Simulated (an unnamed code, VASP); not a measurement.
## Cross-check of Te2Pd (1T PdTe2 monolayer) between VASP and the unnamed code

Wanted: the spread between two codes on one cell, functional and k mesh. Of the first pair: The structure shown is the start of the unnamed-code relaxation below; VASP solves that cell, so the two are compared at the walk's first step.

Main program and level: unnamed code; plane waves, with VASP 6.6.1 beside it; PBE.

## (1) Starting point

The cell holds 3 atoms: 1 Pd and 2 Te. Its edges and angles: a = 3.800 Å, b = 3.800 Å, c = 16.200 Å, α = 90.0°, β = 90.0°, γ = 120.0°. As first built, before any earlier steps moved the atoms or strained the cell (in the runner's words): own sheet built from covalent radii; start for a relaxation. Vacuum lies along c.

## (2) the unnamed code: relaxation, PBE

The unnamed code runs on its default PAW (the set named soft_2) files.

The two programs are compared at the cell with which this relaxation starts, whose forces are those of its first step.

The input, input.yaml:

```yaml
crystal:
  lattice:
    - [3.80044, 0.0, 0.0]
    - [-1.90022, 3.291278, 0.0]
    - [0.0, 0.0, 16.2]
  atoms:
    - { symbol: Pd, position: [0.0, 0.0, 0.5] }
    - { symbol: Te, position: [0.33333333, 0.66666667, 0.59866131] }
    - { symbol: Te, position: [0.66666667, 0.33333333, 0.40133869] }
kpoints:
  mp_grid: { grid: [5, 5, 1] }
scf:
  occupations: { method: fermi_dirac, width: 0.05 }
  max_iter: 100
hamiltonian:
  xc: pbe
relax:
  adjacent_minimum: "off"
  f_tol: 0.05
  max_steps: 40
  cell: { fix: [c, alpha, beta] }
```

Launch:

```
> dft run input.yaml --threads 4 --pin off --max-ram 10240MiB --backend cpu --events-out ev --progress --plain --runs-dir out
```

Numbers of over 12 decimals in the logs are rounded to 6 here.

The log of the run:

```text
Engine: dft, aarch64-unknown-linux-gnu
Pseudopotentials: kind: paw
Pseudopotential: Pd, paw, valence charge 18, recommended cutoff 420 eV (normal), Pd.paw
Pseudopotential: Te, paw, valence charge 16, recommended cutoff 420 eV (normal), Te.paw
Functional definition: PBE
  parameter kappa = 0.804
  parameter beta = 0.066725
  exchange = pbe_x(kappa = kappa, mu = beta*pi^2/3)
  correlation = pbe_c(beta = beta)
Crystal: 3 atoms, lattice volume = 202.635 Å³
Basis set: ecut = 420 eV, 3955 PW (Γ), exchange–correlation on 54×54×240 points (8 copies of the dense FFT grid, shifted against one another)
Bands: 30, of which v1, the nominal top of the filled ones, is band 25 counted from 1 (24 counted from 0)
Symmetry: 12 space group operations
Space group: P-3m1 (ITA 164), of the structure as read, at distance tolerance 5.9e-5 Å
k-points: 5 of 25
Non-local potential: Pd, projectors of the file, l = 0: 2, l = 1: 2, l = 2: 2, l = 3: 1
Non-local potential: Te, projectors of the file, l = 0: 2, l = 1: 2, l = 2: 2, l = 3: 2
PAW form: soft (Blöchl's): semilocal exchange-correlation on the pseudo side does not see the compensation charge
PAW one-centre angular grid: Pd, 590 points (default); XC on 64 Gauss nodes
PAW one-centre angular grid: Te, 590 points (default); XC on 64 Gauss nodes
Initial density: superposition of atomic densities (neutral atoms: chi_scale 0, normalization atom), corrected by the library's trained network
Initial wavefunctions: pseudopotential atomic-orbital guess
Functional: x = pbe(κ = 0.804, μ = 0.219515), c = pbe(β = 0.066725)
SCF iter   1: F=—  HF=-20933.253291 eV  |F-HF|=—  |Δ(HF+E_count)|=         —  Δρ=3.51e-3  dr2=4.98e-2  ethr=1.77e-3  ⟨swp⟩=9.4  Hψ=750  notcnv=0
preconditioner: auto → LDOS  [insulator: Δε(μ)=0.178 eV  Ē_g=8.011 eV  σ=0.050 eV  W_gap=0.54  n_scr=40 (ndim 8)  ℏωp=12.2 eV  f_vac=0.581  D(μ)=4.82/eV (n_scr^D=40)  ε∞_Penn≈3.3  β→1.0]
SCF iter   2: F=—  HF=-20933.249709 eV  |F-HF|=—  |Δ(HF+E_count)|=   3.58e-3  Δρ=2.06e-3  dr2=1.18e-2  ethr=9.96e-5  ⟨swp⟩=2.8  Hψ=264  notcnv=0  defer=1
SCF iter   3: F=—  HF=-20933.250196 eV  |F-HF|=—  |Δ(HF+E_count)|=   4.88e-4  Δρ=1.17e-3  dr2=6.16e-3  ethr=2.37e-5  ⟨swp⟩=2.0  Hψ=278  notcnv=0  defer=1
SCF iter   4: F=—  HF=-20933.249181 eV  |F-HF|=—  |Δ(HF+E_count)|=   1.02e-3  Δρ=3.43e-4  dr2=4.61e-4  ethr=1.23e-5  ⟨swp⟩=2.0  Hψ=251  notcnv=0  defer=1
SCF iter   5: F=—  HF=-20933.249343 eV  |F-HF|=—  |Δ(HF+E_count)|=   1.62e-4  Δρ=5.79e-5  dr2=1.37e-5  ethr=9.22e-7  ⟨swp⟩=2.2  Hψ=204  notcnv=0  defer=1
SCF iter   6: F=—  HF=-20933.249377 eV  |F-HF|=—  |Δ(HF+E_count)|=   3.37e-5  Δρ=1.46e-5  dr2=5.06e-7  ethr=2.74e-8  ⟨swp⟩=3.2  Hψ=319  notcnv=0  defer=1
SCF iter   7: F=-20933.249377 eV  HF=-20933.249377 eV  |F-HF|=2.52e-8  |Δ(HF+E_count)|=   3.73e-7  Δρ=5.36e-6  dr2=7.08e-8  ethr=2.00e-10  ⟨swp⟩=5.2  Hψ=541  notcnv=0
SCF 1 converged in 7 iterations: F = -20933.249377 eV  dr2 = 7.08e-8
  greatest PAW one-centre occupation: 0.999 electrons in one spin orbital (limit 2), on the Pd atom at site 0 (counted from 0), in its partial waves of l = 0
relax step   1: F+E_penalty+E_count = -20933.24937698 eV  Δ(F+E_penalty+E_count) = +0.000e0 eV  max|allowed force component| = 2.936e-1 eV/Å  Δτ_max = 0.0000 Å  P = +0.093 GPa  Ω = 202.635 Å³  fix = [c, alpha, beta]  reactions: c -0.742 GPa  (7 SCF iters, dr2 threshold 1.00e-7 eV, accepted)
[...]
relax step   4: F+E_penalty+E_count = -20933.40810801 eV  Δ(F+E_penalty+E_count) = -4.232e-2 eV  max|allowed force component| = 4.641e-2 eV/Å  Δτ_max = 0.0332 Å  P = +0.101 GPa  Ω = 224.907 Å³  energy of the carried Pulay correction = -1.848e-3 eV  fix = [c, alpha, beta]  reactions: c -0.091 GPa  (9 SCF iters, accepted)
[...]
relax step   5: F+E_penalty+E_count = -20933.41018638 eV  Δ(F+E_penalty+E_count) = -2.078e-3 eV  max|allowed force component| = 2.433e-2 eV/Å  Δτ_max = 0.0290 Å  P = -0.029 GPa  Ω = 229.147 Å³  energy of the carried Pulay correction = -2.179e-3 eV  fix = [c, alpha, beta]  reactions: c +0.048 GPa  (6 SCF iters, dr2 threshold 9.61e-8 eV, accepted)
[...]
relax step   6: F+E_penalty+E_count = -20933.41071786 eV  Δ(F+E_penalty+E_count) = -5.315e-4 eV  max|allowed force component| = 5.704e-4 eV/Å  Δτ_max = 0.0079 Å  P = -0.005 GPa  Ω = 228.072 Å³  energy of the carried Pulay correction = -2.095e-3 eV  fix = [c, alpha, beta]  reactions: c +0.003 GPa  (6 SCF iters, dr2 threshold 1.13e-8 eV, accepted)
[...]
relax step   7: F+E_penalty+E_count = -20933.41284135 eV  Δ(F+E_penalty+E_count) = -2.123e-3 eV  max|allowed force component| = 3.512e-4 eV/Å  Δτ_max = 0.0000 Å  P = +0.001 GPa  Ω = 228.072 Å³  fix = [c, alpha, beta]  reactions: c +0.001 GPa  stress off target by 1.36e-3 GPa on what of the cell is left free  SCF on the basis re-selected at this cell (its energy is not comparable with the rows above)  (7 SCF iters)
basis re-selected at this cell: Δ(F+E_penalty+E_count) = -2.123e-3 eV, ΔP = +0.006 GPa vs the last step (what re-selecting the basis moved, of the pressure what is left beyond the Pulay correction that the steps carried, after the strain that the cell walked since its last selection, with what the two solves' SCF thresholds leave and, on support functions, any second-order correction that the steps lacked; it is no m [...]
SCF converged after 7 iterations
Free energy (F): -20933.412841 eV
Harris-Foulkes:  -20933.412841 eV  (|F-HF|=1.01e-9)
Internal energy: -20933.405466 eV  (E = F + TS)
E sigma→0 (E₀):  -20933.409154 eV
Entropy (-TS):   -0.007375 eV (-2.458 meV/atom)
Fermi energy:    1.049648 eV
--- Per-component energies (eV) ---
  E_band       = -1270.920784
  E_kinetic    = 873.207064
  E_local      = -28562.192412  (includes V_loc(G=0)·N_el)
  E_nonlocal   = -404.601173
  E_hartree    = 14165.390430
  E_xc         = -416.649394
  E_vxc        = -419.051273  (∫ρ·V_xc dr)
  E_paw        = -13074.664698  (= ΣΔE_a)
  E_vpaw       = -1089.064007  (= ΣTr[D̂ρ^β])
  E_aug_tail   = -0.000156  (compensation charges beyond the density's cutoff)
  E_ewald      = 6486.104872
  E_smearing   = -0.007375  (= −TS)
  E_closure    = -0.000000  (closes the sum)
  Σ components = -20933.412841   (vs F -20933.412841, Δ=0.00e0)
--- Forces (eV/Å), atoms counted from 1 ---
  atom   1  Pd     0.00000000    -0.00000000     0.00000000
  atom   2  Te     0.00000000     0.00000000     0.00035124
  atom   3  Te    -0.00000000    -0.00000000    -0.00035124
  max |Σ_I F_I| component: 1.45e-19 eV/Å
--- Stress (GPa, compression-positive) ---
        0.001364       0.000000       0.000000
        0.000000       0.001364      -0.000000
        0.000000      -0.000000       0.000805
  P = ⅓ Tr σ = 0.0012 GPa (0.012 kbar)
--- Relaxed structure (6 steps of the walk, 5 accepted, 1 SCFs on fresh bases) ---
  F+E_penalty+E_count = -20933.41284135 eV   max|allowed force component| = 3.512e-4 eV/Å   (the final SCF, on the basis selected at the relaxed cell)
  cell:  # Å, volume = 228.0716 Å³
    - [4.031929, 0, 0]
    - [-2.015964, 3.491753, 0]
    - [0, 0, 16.2]
  atoms:
    - { symbol: Pd, position: [0, 0, 0.5] }
    - { symbol: Te, position: [0.333333, 0.666667, 0.585330] }
    - { symbol: Te, position: [0.666667, 0.333333, 0.414670] }
```

Run time: 3.8 s. Hardware: 4 threads of Arm Neoverse V2, shared host; peak memory 0.5 GiB.

The column dr2 measures how far the density is from self-consistency, as an energy; F and HF (Harris–Foulkes) agree once it is small.

## (3) VASP: single point, PBE, start cell, pair 1

The same cell, functional, mesh and smearing now go to VASP, with its own data sets.

Lines of VASP's logs that name or quote its potential files are left out.

The input, INCAR:

```
SYSTEM = Te2Pd
ALGO = Normal ; EDIFF = 1E-6
ENCUT = 520 ; GGA = PE
ISIF = 2 ; ISMEAR = -1
LASPH = .TRUE. ; LCHARG = .FALSE.
LREAL = .FALSE. ; LWAVE = .FALSE.
NBANDS = 18 ; NELM = 60
PREC = Accurate ; SIGMA = 0.05
```

The input, POSCAR:

```
Te2Pd
1.0
    3.8004400000      0.0000000000      0.0000000000
   -1.9002200000      3.2912780000      0.0000000000
    0.0000000000      0.0000000000     16.2000000000
Pd Te
1 2
Direct
    0.0000000000      0.0000000000      0.5000000000
    0.3333333300      0.6666666700      0.5986613100
    0.6666666700      0.3333333300      0.4013386900
```

The input, KPOINTS:

```
k-points
0
G
  5 5 1
  0 0 0
```

PAW data sets: Pd and Te (PBE family, release 64).

Launch:

```
> mpirun -np 1 vasp_std > vasp.out
```

The log of the run:

```text
[banner, memory and clock lines left out]
POSCAR found type information on POSCAR PdTe
 POSCAR found :  2 types and       3 ions
 LDA part: xc-table for (Slater+PW92), standard interpolation
 POSCAR, INCAR and KPOINTS ok, starting setup
 FFT: planning ... GRIDC
 FFT: planning ... GRID_SOFT
 FFT: planning ... GRID
 WAVECAR not read
 entering main loop
N       E                     dE             d eps       ncg     rms          rms(c)
DAV:   1     0.131609027635E+03    0.13161E+03   -0.74687E+03   180   0.903E+02
DAV:   2    -0.363201664319E+01   -0.13524E+03   -0.12976E+03   232   0.175E+02
DAV:   3    -0.121388911622E+02   -0.85069E+01   -0.84557E+01   234   0.483E+01
DAV:   4    -0.123467636533E+02   -0.20787E+00   -0.20778E+00   260   0.747E+00
DAV:   5    -0.123489376722E+02   -0.21740E-02   -0.21739E-02   262   0.817E-01    0.992E+00
DAV:   6    -0.121731506596E+02    0.17579E+00   -0.17481E+00   192   0.143E+01    0.657E+00
DAV:   7    -0.120798230716E+02    0.93328E-01   -0.97242E-01   192   0.118E+01    0.318E+00
DAV:   8    -0.119952427631E+02    0.84580E-01   -0.18210E-01   212   0.507E+00    0.550E-01
DAV:   9    -0.119947353743E+02    0.50739E-03   -0.19221E-02   224   0.915E-01    0.212E-01
DAV:  10    -0.119944240083E+02    0.31137E-03   -0.12752E-03   220   0.252E-01    0.114E-01
DAV:  11    -0.119943251084E+02    0.98900E-04   -0.16194E-04   208   0.652E-02    0.748E-02
DAV:  12    -0.119942532239E+02    0.71884E-04   -0.31799E-05   216   0.241E-02    0.351E-02
DAV:  13    -0.119942297009E+02    0.23523E-04   -0.54036E-05   204   0.320E-02    0.124E-02
DAV:  14    -0.119942469716E+02   -0.17271E-04   -0.78961E-06   200   0.115E-02    0.767E-03
DAV:  15    -0.119942788960E+02   -0.31924E-04   -0.11135E-05   208   0.133E-02    0.123E-02
DAV:  16    -0.119943337557E+02   -0.54860E-04   -0.15825E-06   160   0.578E-03    0.498E-03
DAV:  17    -0.119943572291E+02   -0.23473E-04   -0.97578E-07   168   0.954E-03    0.611E-03
DAV:  18    -0.119943666694E+02   -0.94403E-05   -0.34680E-07   160   0.424E-03    0.191E-03
DAV:  19    -0.119943680425E+02   -0.13732E-05   -0.40099E-08   176   0.689E-04    0.102E-03
DAV:  20    -0.119943686565E+02   -0.61397E-06   -0.23884E-08   160   0.100E-03
   1 F= -.11994369E+02 E0= -.11974970E+02  d E =-.387974E-01
```

(Part 1 of 2 ends here.)

[Lines on the potential files, build, host, timing and source positions are cut from VASP's logs without a mark.]

[Logs are printed without paths, hosts, clocks, repeated set-up lines and the standing remarks that a program may print on its own settings, such as how far it seeks lower states.]

[Hosts, paths, dates, database ids (printed as entryN), source tags and the programs' standing remarks are cut or masked in the printed files.]

[VASP runs that did not converge can be left out without a line of their own.]
